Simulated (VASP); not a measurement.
WS$_{2}$ (2H layered) is relaxed at rising pressure, each step from the one before. Symmetry mostly holds the structure type, and other phases were not tried. The mesh follows the cell, and a change of mesh leaves a small step in the series.

Consider the following.

Space group P6₃/mmc (No. 194); a = 3.1464 Å, b = 3.1464 Å, c = 12.5661 Å, α = 90.00°, β = 90.00°, γ = 120.00°

```json
[
 {"atom": "W", "site": "2c", "symmetry": "-6m2", "x": "0.3333", "y": "0.6667", "z": "0.2500"},
 {"atom": "S", "site": "4f", "symmetry": "3m.", "x": "0.6667", "y": "0.3333", "z": "0.1252"}
]
```

All values below come from PBEsol GGA, VASP's PBE PAW potentials (set 64) (plane waves; VASP 6.6.1). Numerical set-up: 500 eV cut-off, 8×8×2 Γ-centred mesh, Gaussian smearing of 0.050 eV (at 45 GPa first-order Methfessel–Paxton smearing of 0.1 eV), potentials W_sv S.

Without a dispersion term in the relaxation, distances and binding between the weakly bound layers, chains or molecules are unreliable, and so is what depends on them.

```tsv
P (GPa)	V (Å³/atom)	H − H(0) (eV/atom)	space group	k-mesh
0	17.96	0.000	P6_3/mmc	8×8×2
5	___	___	P6_3/mmc	8×8×2
10	15.57	1.030	P6_3/mmc	8×8×2
20	___	___	P6_3/mmc	8×8×2
30	13.85	2.855	P6_3/mmc	9×9×2
45	13.01	4.109	P6_3/mmc	12×12×3
```

### Question
Fill in the missing entries.

### Answer

- 5, V (Å³/atom): 16.32
- 5, H − H(0) (eV/atom): 0.532
- 20, V (Å³/atom): 14.56
- 20, H − H(0) (eV/atom): 1.969

Pressures at which the relaxation failed are left out.

The compound is WS2 in the 2H layered structure.
